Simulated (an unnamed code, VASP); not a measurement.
## PtS2 in two plane-wave programs

One calculation is typed for both programs; each brings its own data sets. How far apart do they land? The cell is taken from a series of runs on this material, whose earlier steps may have relaxed, scaled, displaced or heated it; both programs get it as it stands.

Calculated with the unnamed code; plane waves, with VASP 6.6.1 beside it; PBE.

### Step 1. Set-up

The cell holds 3 atoms: 1 Pt and 2 S. Cell: a = 3.485 Å, b = 3.590 Å, c = 30.000 Å, α = 90.0°, β = 90.0°, γ = 119.0°. Vacuum lies along c.

Coordinates:

```xyz
3
Lattice="3.4852 0.0000 0.0000 -1.7426 3.1390 0.0000 0.0000 0.0000 30.0000" Properties=species:S:1:pos:R:3
Pt    0.0000    2.1895   10.0000
S     1.7426    0.9979   11.3431
S     1.7426    0.9979    8.6569
```

### Step 2. VASP: zone-centre phonons, PBE, pair 1

Second derivatives magnify differences that forces hide, and they need a tight electronic threshold.

Lines of VASP's logs that name or quote its potential files are left out.

The input, INCAR:

```
SYSTEM = PtS2
PREC = Accurate
ENCUT = 500
EDIFF = 1E-08
NELM = 120
ISMEAR = 1
SIGMA = 0.2
LREAL = .FALSE.
ALGO = Normal
GGA = PE
NBANDS = 17
LASPH = .TRUE.
LORBIT = 11
LWAVE = .FALSE.
LCHARG = .FALSE.
ISIF = 2
IBRION = 8
GGA_COMPAT = .FALSE.
NELMDL = -8
KPAR = 2
```

The input, POSCAR:

```
PtS2
1.0
    3.4852388710      0.0000000000      0.0000000000
   -1.7426194355      3.1390376165      0.0000000000
    0.0000000000      0.0000000000     30.0000000000
Pt S
1 2
Direct
    0.3487547028      0.6975094056      0.3333333333
    0.6589559819      0.3179119639      0.3781023918
    0.6589559819      0.3179119639      0.2885642747
```

The input, KPOINTS:

```
Automatic mesh
0
Gamma
15 15 1
0 0 0
```

PAW data sets: Pt and S (PBE family, release 64).

Command:

```
$ mpirun -np 2 vasp_std
```

Numbers of over 12 decimals in the logs are rounded to 6 here.

The program printed:

```text
[banner, memory and clock lines left out]
running    2 mpi-ranks, on    1 nodes
 distrk:  each k-point on    1 cores,    2 groups
 distr:  one band on    1 cores,    1 groups

 POSCAR found type information on POSCAR PtS
 POSCAR found :  2 types and       3 ions
 LDA part: xc-table for (Slater+PW92), standard interpolation
 POSCAR, INCAR and KPOINTS ok, starting setup
 FFT: planning ... GRIDC
 FFT: planning ... GRID_SOFT
 FFT: planning ... GRID
 WAVECAR not read
 entering main loop
       N       E                     dE             d eps       ncg     rms          rms(c)
DAV:   1     0.174560995390E+03    0.17456E+03   -0.67925E+03  2176   0.881E+02
DAV:   2     0.574083353068E+01   -0.16882E+03   -0.16071E+03  3682   0.164E+02
DAV:   3    -0.142747405784E+02   -0.20016E+02   -0.19767E+02  2782   0.705E+01
DAV:   4    -0.146895511130E+02   -0.41481E+00   -0.40471E+00  2951   0.118E+01
DAV:   5    -0.146995469981E+02   -0.99959E-02   -0.99892E-02  3093   0.175E+00
DAV:   6    -0.146998705344E+02   -0.32354E-03   -0.32351E-03  3315   0.307E-01
DAV:   7    -0.146998794223E+02   -0.88879E-05   -0.88878E-05  3117   0.391E-02
DAV:   8    -0.146998798932E+02   -0.47086E-06   -0.47081E-06  3422   0.736E-03    0.173E+01
DAV:   9    -0.141500988021E+02    0.54978E+00   -0.11202E+01  3023   0.235E+01    0.135E+01
DAV:  10    -0.137904879059E+02    0.35961E+00   -0.36640E+00  2735   0.181E+01    0.519E+00
DAV:  11    -0.136685272954E+02    0.12196E+00   -0.40037E-01  2769   0.497E+00    0.753E-01
DAV:  12    -0.136621096190E+02    0.64177E-02   -0.41283E-02  2898   0.152E+00    0.238E-01
DAV:  13    -0.136622940080E+02   -0.18439E-03   -0.26695E-03  2788   0.355E-01    0.126E-01
DAV:  14    -0.136622938820E+02    0.12605E-06   -0.35564E-04  2890   0.166E-01    0.738E-02
[...]
DAV:  23    -0.136622999968E+02   -0.24037E-05   -0.11410E-07  2000   0.752E-04    0.352E-04
DAV:  24    -0.136623005440E+02   -0.54720E-06   -0.66484E-09  2438   0.275E-04    0.201E-04
DAV:  25    -0.136623012866E+02   -0.74261E-06   -0.19814E-08  2183   0.263E-04    0.123E-04
DAV:  26    -0.136623014703E+02   -0.18374E-06   -0.23218E-09  2429   0.146E-04    0.390E-05
DAV:  27    -0.136623016086E+02   -0.13826E-06   -0.15330E-09  2307   0.115E-04    0.670E-05
DAV:  28    -0.136623016601E+02   -0.51543E-07    0.21157E-11  2321   0.425E-05    0.124E-05
DAV:  29    -0.136623017021E+02   -0.42023E-07   -0.10055E-10  2240   0.570E-05    0.512E-05
DAV:  30    -0.136623017094E+02   -0.72334E-08    0.21291E-10  2263   0.304E-05
   1 F= -.13662302E+02 E0= -.13662125E+02  d E =-.531011E-03
 Linear response reoptimize wavefunctions to high precision
DAV:   1    -0.136623017126E+02   -0.32387E-08    0.24137E-10  1958   0.130E-05
DAV:   2    -0.136623017127E+02   -0.31832E-10    0.25457E-10  2367   0.408E-06
 Linear response DOF=           6
 Linear response progress:
  Degree of freedom:   1/  6
       N       E                     dE             d eps       ncg     rms          rms(c)
RMM:   1    -0.257076504981E+00   -0.25708E+00   -0.28703E-01  6903   0.330E+00
RMM:   2    -0.251294650094E+00    0.57819E-02   -0.79610E-03  6011   0.520E-01    0.206E-01
RMM:   3    -0.251129998050E+00    0.16465E-03   -0.55447E-04  5956   0.138E-01    0.124E-01
RMM:   4    -0.251680289737E+00   -0.55029E-03   -0.76507E-04  6367   0.150E-01    0.290E-02
RMM:   5    -0.251658946856E+00    0.21343E-04   -0.53927E-05  6242   0.458E-02    0.889E-03
RMM:   6    -0.251662304517E+00   -0.33577E-05   -0.27836E-06  6608   0.107E-02    0.211E-03
RMM:   7    -0.251653694520E+00    0.86100E-05   -0.53259E-07  6786   0.427E-03    0.108E-03
RMM:   8    -0.251643593860E+00    0.10101E-04   -0.33527E-08  6826   0.198E-03    0.649E-04
RMM:   9    -0.251638778777E+00    0.48151E-05    0.17495E-08  6610   0.100E-03    0.142E-04
RMM:  10    -0.251637231903E+00    0.15469E-05   -0.23766E-07  6962   0.309E-04    0.315E-05
RMM:  11    -0.251637406210E+00   -0.17431E-06   -0.18542E-08  7148   0.106E-04    0.265E-05
RMM:  12    -0.251637671577E+00   -0.26537E-06   -0.28690E-08  6781   0.558E-05    0.664E-06
RMM:  13    -0.251637733155E+00   -0.61578E-07    0.48935E-09  7156   0.307E-05    0.309E-06
RMM:  14    -0.251637746530E+00   -0.13376E-07    0.42380E-09  6983   0.260E-05    0.954E-07
RMM:  15    -0.251637765559E+00   -0.19029E-07    0.38564E-09  6948   0.231E-05    0.740E-07
RMM:  16    -0.251637758143E+00    0.74160E-08    0.32930E-09  6002   0.223E-05    0.501E-07
 first order change of Fermi-energy  -0.35521E-02
 force on displaced ion       1 direction 1 :   0.554  -0.049   0.000
 Linear response progress:
  Degree of freedom:   2/  6
       N       E                     dE             d eps       ncg     rms          rms(c)
RMM:   1    -0.256675003239E+00   -0.25668E+00   -0.28115E-01  3944   0.329E+00
RMM:   2    -0.249150362590E+00    0.75246E-02   -0.85109E-03  3438   0.535E-01    0.232E-01
RMM:   3    -0.249265519076E+00   -0.11516E-03   -0.48832E-04  3404   0.132E-01    0.145E-01
RMM:   4    -0.249641578703E+00   -0.37606E-03   -0.47468E-04  3743   0.127E-01    0.708E-02
RMM:   5    -0.249899733119E+00   -0.25815E-03   -0.15749E-04  3697   0.703E-02    0.159E-02
RMM:   6    -0.249840579515E+00    0.59154E-04   -0.15172E-05  3718   0.231E-02    0.536E-03
RMM:   7    -0.249827239866E+00    0.13340E-04   -0.17478E-06  3891   0.785E-03    0.136E-03
[...]
RMM:   8    -0.287614890450E+00    0.42948E-05   -0.89384E-07  3891   0.270E-03    0.142E-03
RMM:   9    -0.287610135602E+00    0.47548E-05   -0.21040E-07  3924   0.161E-03    0.282E-04
RMM:  10    -0.287610673860E+00   -0.53826E-06   -0.26210E-09  3947   0.526E-04    0.199E-04
RMM:  11    -0.287611092454E+00   -0.41859E-06   -0.36279E-08  3866   0.628E-04    0.122E-04
RMM:  12    -0.287611140588E+00   -0.48134E-07   -0.12241E-07  4023   0.283E-04    0.783E-05
RMM:  13    -0.287610969164E+00    0.17142E-06   -0.27098E-07  4003   0.257E-04    0.307E-05
RMM:  14    -0.287610973273E+00   -0.41087E-08    0.41080E-07  4079   0.134E-04    0.190E-05
RMM:  15    -0.287610879636E+00    0.93637E-07    0.99136E-08  4092   0.105E-04    0.106E-05
RMM:  16    -0.287610876550E+00    0.30859E-08    0.16366E-07  4175   0.720E-05    0.701E-06
RMM:  17    -0.287610896929E+00   -0.20379E-07   -0.29149E-08  4207   0.759E-05    0.415E-06
RMM:  18    -0.287610910699E+00   -0.13770E-07    0.68110E-08  4169   0.421E-05    0.241E-06
RMM:  19    -0.287610901849E+00    0.88494E-08    0.27290E-08  4011   0.396E-05    0.117E-06
 first order change of Fermi-energy  -0.84207E-04
 force on displaced ion       1 direction 3 :  -0.000   0.000  -2.057
 Linear response progress:
  Degree of freedom:   4/  6
       N       E                     dE             d eps       ncg     rms          rms(c)
RMM:   1    -0.983782700213E-01   -0.98378E-01    0.12873E-03  9311   0.200E+00
RMM:   2    -0.963524091677E-01    0.20259E-02   -0.28674E-03  6285   0.321E-01    0.113E-01
RMM:   3    -0.963931774433E-01   -0.40768E-04   -0.11515E-04  6225   0.668E-02    0.621E-02
RMM:   4    -0.965387770826E-01   -0.14560E-03   -0.25957E-05  6640   0.321E-02    0.109E-02
RMM:   5    -0.965631938178E-01   -0.24417E-04   -0.13132E-06  6938   0.773E-03    0.389E-03
RMM:   6    -0.965578815166E-01    0.53123E-05   -0.69929E-07  6894   0.328E-03    0.244E-03
RMM:   7    -0.965569812993E-01    0.90022E-06    0.22728E-07  6829   0.161E-03    0.806E-04
RMM:   8    -0.965584024762E-01   -0.14212E-05    0.97737E-08  6927   0.639E-04    0.398E-04
RMM:   9    -0.965590459474E-01   -0.64347E-06   -0.79711E-08  6895   0.363E-04    0.106E-04
RMM:  10    -0.965589301150E-01    0.11583E-06    0.37362E-08  7142   0.104E-04    0.436E-05
RMM:  11    -0.965588491477E-01    0.80967E-07    0.90430E-09  6902   0.718E-05    0.925E-06
RMM:  12    -0.965588663182E-01   -0.17170E-07   -0.31322E-08  7406   0.381E-05    0.569E-06
RMM:  13    -0.965588907405E-01   -0.24422E-07   -0.10764E-08  6889   0.346E-05    0.137E-06
RMM:  14    -0.965588868333E-01    0.39072E-08   -0.31812E-09  7056   0.296E-05    0.919E-07
 first order change of Fermi-energy   0.15568E-02
 force on displaced ion       2 direction 1 :  -0.774  -0.012  -0.009
 Linear response progress:
  Degree of freedom:   5/  6
       N       E                     dE             d eps       ncg     rms          rms(c)
RMM:   1    -0.996238113327E-01   -0.99624E-01    0.14227E-02  5300   0.203E+00
RMM:   2    -0.974275882049E-01    0.21962E-02   -0.31702E-03  3589   0.333E-01    0.152E-01
RMM:   3    -0.975431149699E-01   -0.11553E-03   -0.20515E-04  3873   0.885E-02    0.897E-02
RMM:   4    -0.977334168174E-01   -0.19030E-03   -0.36071E-04  3925   0.753E-02    0.824E-02
RMM:   5    -0.976708345195E-01    0.62582E-04   -0.10253E-04  3909   0.483E-02    0.149E-02
RMM:   6    -0.976776787720E-01   -0.68443E-05    0.59898E-06  3875   0.156E-02    0.644E-03
RMM:   7    -0.976676877142E-01    0.99911E-05   -0.23800E-06  3865   0.651E-03    0.176E-03
RMM:   8    -0.976656894451E-01    0.19983E-05   -0.68350E-07  3902   0.148E-03    0.809E-04
RMM:   9    -0.976681275498E-01   -0.24381E-05   -0.38314E-07  3894   0.766E-04    0.193E-04
RMM:  10    -0.976680527878E-01    0.74762E-07   -0.84224E-10  3990   0.221E-04    0.112E-04
RMM:  11    -0.976677184263E-01    0.33436E-06    0.17283E-07  3968   0.237E-04    0.527E-05
RMM:  12    -0.976678503007E-01   -0.13187E-06   -0.58121E-09  4112   0.881E-05    0.349E-05
RMM:  13    -0.976678874115E-01   -0.37111E-07    0.46033E-08  4032   0.200E-04    0.210E-05
RMM:  14    -0.976678808357E-01    0.65758E-08    0.25167E-07  4210   0.691E-05    0.114E-05
RMM:  15    -0.976678577012E-01    0.23135E-07    0.19007E-08  4143   0.693E-05    0.620E-06
RMM:  16    -0.976678443154E-01    0.13386E-07    0.11274E-07  4221   0.557E-05    0.369E-06
RMM:  17    -0.976678460253E-01   -0.17099E-08    0.37309E-08  4222   0.505E-05    0.215E-06
 first order change of Fermi-energy   0.50649E+00
 force on displaced ion       2 direction 2 :   0.000  -3.368  -1.673
 Linear response progress:
  Degree of freedom:   6/  6
       N       E                     dE             d eps       ncg     rms          rms(c)
RMM:   1    -0.142742685580E+00   -0.14274E+00   -0.21383E-04  4985   0.196E+00
RMM:   2    -0.141020021610E+00    0.17227E-02   -0.26433E-03  3628   0.324E-01    0.315E-01
RMM:   3    -0.141172997321E+00   -0.15298E-03   -0.12602E-03  3905   0.161E-01    0.202E-01
RMM:   4    -0.141048645081E+00    0.12435E-03   -0.16912E-03  4005   0.166E-01    0.177E-01
RMM:   5    -0.140518519828E+00    0.53013E-03   -0.26280E-04  3885   0.744E-02    0.247E-02
RMM:   6    -0.140526975208E+00   -0.84554E-05   -0.24287E-05  3881   0.242E-02    0.993E-03
RMM:   7    -0.140526398735E+00    0.57647E-06   -0.47290E-06  3839   0.113E-02    0.381E-03
RMM:   8    -0.140522721126E+00    0.36776E-05   -0.99332E-07  3827   0.277E-03    0.108E-03
RMM:   9    -0.140518797887E+00    0.39232E-05    0.30573E-07  3926   0.975E-04    0.363E-04
RMM:  10    -0.140518023682E+00    0.77421E-06    0.95046E-08  3942   0.433E-04    0.158E-04
RMM:  11    -0.140517642907E+00    0.38077E-06    0.64258E-08  3930   0.253E-04    0.698E-05
RMM:  12    -0.140516947657E+00    0.69525E-06    0.26259E-07  3984   0.297E-04    0.478E-05
RMM:  13    -0.140516500437E+00    0.44722E-06    0.16183E-08  4087   0.192E-04    0.208E-05
RMM:  14    -0.140516458902E+00    0.41535E-07    0.96460E-08  4050   0.101E-04    0.104E-05
RMM:  15    -0.140516438174E+00    0.20728E-07    0.10893E-07  4075   0.765E-05    0.591E-06
RMM:  16    -0.140516425777E+00    0.12397E-07    0.64040E-08  4128   0.629E-05    0.285E-06
RMM:  17    -0.140516408893E+00    0.16884E-07    0.68088E-08  4029   0.503E-05    0.215E-06
RMM:  18    -0.140516403417E+00    0.54760E-08    0.74023E-08  4092   0.497E-05    0.179E-06
 first order change of Fermi-energy  -0.11000E+01
 force on displaced ion       2 direction 3 :   0.000  -1.643  -5.631
 Linear response finished
```

Parts of OUTCAR (step 2):

```text
ion  position               nearest neighbor table
   1  0.349  0.698  0.333-   2 2.37   3 2.37   2 2.50   2 2.50   3 2.50   3 2.50
   2  0.659  0.318  0.378-   1 2.37   1 2.50   1 2.50   3 2.69
   3  0.659  0.318  0.289-   1 2.37   1 2.50   1 2.50   2 2.69

  LATTYP: Found a base centered orthorhombic cell.
 ALAT       =     3.4852388710
 B/A-ratio  =     1.8013328398
 C/A-ratio  =     8.6077313809

 Subroutine GETGRP returns: Found  4 space group operations
 (whereof  2 operations were pure point group operations)

The static configuration has the point symmetry C_1h.
 The point group associated with its full space group is C_2v.

 Found     64 irreducible k-points:

   k-points           NKPTS =     64   k-points in BZ     NKDIM =     64   number of bands    NBANDS=     17

   dimension x,y,z NGX =    28 NGY =   28 NGZ =  224
   dimension x,y,z NGXF=    56 NGYF=   56 NGZF=  448

   ENCUT  =  500.0 eV  36.75 Ry    6.06 a.u.   6.35  6.55 54.70*2*pi/ulx,y,z

   NELECT =      22.0000    total number of electrons

 k-points in reciprocal lattice and weights: Automatic mesh
   0.00000000  0.00000000  0.00000000       0.004
   0.06666667  0.00000000  0.00000000       0.018
   0.13333333  0.00000000  0.00000000       0.018
   0.20000000  0.00000000  0.00000000       0.018
   0.26666667  0.00000000  0.00000000       0.018
   0.33333333  0.00000000  0.00000000       0.018
   0.40000000  0.00000000  0.00000000       0.018
   0.46666667  0.00000000  0.00000000       0.018
   0.00000000  0.06666667  0.00000000       0.009
[...]
0.00000000  0.46666667  0.00000000       0.009
   0.06666667  0.46666667  0.00000000       0.009

 average (electrostatic) potential at core
       1 -77.8422       2 -95.7071       3 -95.7071

  Total       -0.9137208     -0.4870270     -0.1514268      0.0000000      0.0000000      0.0000000
  in kB       -4.4603994     -2.3774606     -0.7392019      0.0000000      0.0000000      0.0000000
  external PRESSURE =      -2.5256873 kB  Pullay stress =       0.0000000 kB

  energy-cutoff  :      500.00
  volume of cell :      328.21
      direct lattice vectors                 reciprocal lattice vectors
     3.485238871  0.000000000  0.000000000     0.286924379  0.159284488  0.000000000
    -1.742619435  3.139037617  0.000000000     0.000000000  0.318568976  0.000000000
     0.000000000  0.000000000 30.000000000     0.000000000  0.000000000  0.033333333

 POSITION                                       TOTAL-FORCE (eV/Angst)
 -----------------------------------------------------------------------------------
      0.00000      2.18951     10.00000        -0.000000      0.008327      0.000000
      1.74262      0.99794     11.34307         0.000000     -0.004164     -0.046244
      1.74262      0.99794      8.65693         0.000000     -0.004164      0.046244
 -----------------------------------------------------------------------------------
    total drift:                                0.000000     -0.000131      0.000047

 Eigenvectors and eigenvalues of the dynamical matrix
 ----------------------------------------------------

   1 f  =    8.901435 THz    55.929367 2PiTHz  296.919918 cm-1    36.813361 meV
             X         Y         Z           dx          dy          dz
      0.000000  2.189508 10.000000     0.000000    0.086371   -0.000000
      1.742619  0.997938 11.343072    -0.000000   -0.106351   -0.696390
      1.742619  0.997938  8.656928     0.000000   -0.106351    0.696390

   2 f  =    6.248168 THz    39.258395 2PiTHz  208.416438 cm-1    25.840333 meV
             X         Y         Z           dx          dy          dz
      0.000000  2.189508 10.000000     0.000000   -0.000000    0.303391
      1.742619  0.997938 11.343072    -0.000000   -0.560342   -0.374158
      1.742619  0.997938  8.656928     0.000000    0.560342   -0.374158

   3 f  =    6.132267 THz    38.530167 2PiTHz  204.550393 cm-1    25.361005 meV
             X         Y         Z           dx          dy          dz
      0.000000  2.189508 10.000000     0.000000   -0.489716   -0.000000
      1.742619  0.997938 11.343072    -0.000000    0.604192   -0.122640
      1.742619  0.997938  8.656928     0.000000    0.604192    0.122640

   4 f  =    3.720780 THz    23.378350 2PiTHz  124.111859 cm-1    15.387902 meV
             X         Y         Z           dx          dy          dz
      0.000000  2.189508 10.000000     0.000000   -0.000000    0.000000
      1.742619  0.997938 11.343072     0.707107   -0.000000   -0.000000
      1.742619  0.997938  8.656928    -0.707107   -0.000000   -0.000000

   5 f  =    0.011092 THz     0.069696 2PiTHz    0.370006 cm-1     0.045875 meV
             X         Y         Z           dx          dy          dz
      0.000000  2.189508 10.000000     0.864167    0.000000    0.000000
      1.742619  0.997938 11.343072     0.355819    0.000000    0.000000
      1.742619  0.997938  8.656928     0.355819    0.000000    0.000000

   6 f  =    0.001122 THz     0.007049 2PiTHz    0.037421 cm-1     0.004640 meV
             X         Y         Z           dx          dy          dz
      0.000000  2.189508 10.000000     0.000000   -0.000000   -0.867345
      1.742619  0.997938 11.343072     0.000000    0.000189   -0.351932
      1.742619  0.997938  8.656928     0.000000   -0.000189   -0.351932

   7 f/i=    0.001488 THz     0.009349 2PiTHz    0.049634 cm-1     0.006154 meV
             X         Y         Z           dx          dy          dz
      0.000000  2.189508 10.000000     0.000000   -0.867593    0.000000
      1.742619  0.997938 11.343072     0.000000   -0.351626   -0.000103
      1.742619  0.997938  8.656928     0.000000   -0.351626    0.000103

   8 f/i=    1.655995 THz    10.404923 2PiTHz   55.238045 cm-1     6.848642 meV
             X         Y         Z           dx          dy          dz
      0.000000  2.189508 10.000000     0.503204    0.000000    0.000000
      1.742619  0.997938 11.343072    -0.611059    0.000000   -0.000000
      1.742619  0.997938  8.656928    -0.611059   -0.000000   -0.000000

   9 f/i=    2.555415 THz    16.056147 2PiTHz   85.239475 cm-1    10.568343 meV
             X         Y         Z           dx          dy          dz
      0.000000  2.189508 10.000000    -0.000000    0.000000    0.394546
      1.742619  0.997938 11.343072     0.000000    0.431297   -0.485952
      1.742619  0.997938  8.656928     0.000000   -0.431297   -0.485952

 ELASTIC MODULI CONTR FROM IONIC RELAXATION (kBar)
 Direction    XX          YY          ZZ          XY          YZ          ZX
 --------------------------------------------------------------------------------
 XX        -127.9277    -83.5796   -129.5659      0.0000      0.0000      0.0000
 YY         -83.5796   -270.1927   -188.0677      0.0000      0.0000     -0.0000
 ZZ        -129.5659   -188.0677   -180.8349      0.0000      0.0000     -0.0000
 XY           0.0000      0.0000      0.0000      0.0000      0.0000     -0.0000
 YZ           0.0000      0.0000      0.0000      0.0000    -62.4951     -0.0000
 ZX           0.0000     -0.0000     -0.0000     -0.0000     -0.0000    -26.3854
 --------------------------------------------------------------------------------
```

(Part 1 of 2 ends here.)

[Lines on the potential files, build, host, timing and source positions are cut from VASP's logs without a mark.]

[Logs are printed without paths, hosts, clocks, repeated set-up lines and the standing remarks that a program may print on its own settings, such as how far it seeks lower states.]

[Hosts, paths, dates, database ids (printed as entryN), source tags and the programs' standing remarks are cut or masked in the printed files.]

[VASP runs that did not converge can be left out without a line of their own.]
